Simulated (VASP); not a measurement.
Level of theory: r2SCAN meta-GGA, VASP's PBE PAW potentials (set 64) (plane waves; VASP).

Input for VASP

### INCAR
```
ALGO=Normal
EDIFF=1E-7
EDIFFG=-0.01
ENCUT=520
IBRION=2
ISIF=4
ISMEAR=0
LASPH=T
LCHARG=F
LMAXMIX=4
LMIXTAU=T
LREAL=F
LWAVE=F
METAGGA=R2SCAN
NELM=100
NSW=30
PREC=Accurate
SIGMA=0.05
SYSTEM=SnS2
```

POSCAR:
```
SnS2
1.0
  1.7979552870  -3.1141501820   0.0000000000
  1.7979552870   3.1141501820   0.0000000000
  0.0000000000   0.0000000000   6.1170367055
Sn S
1 2
direct
  0.0000000000   0.0000000000   0.0000000000
  0.3333330000   0.6666670000   0.2342000724
  0.6666670000   0.3333330000   0.7657999276
```

### KPOINTS
```
Automatic
0
Gamma
  7 7 4
```

POTCAR, in this order: Sn_d S (PBE.64 set). Program: vasp_std.

Q: What will the output report for the number of irreducible k-points (NKPTS), largest plane-wave count, number of space-group operations, FFT grid (NGX, NGY, NGZ)?

A: 
- number of irreducible k-points (NKPTS) = 28
- largest plane-wave count = 1859
- number of space-group operations = 12
- FFT grid (NGX, NGY, NGZ) = 28 × 28 × 48

The compound is SnS2 in the 1T layered structure. This cell is one point of a volume scan, at 0.94 of the reference volume. Symmetry was kept, so distortions that lower it aren't found.
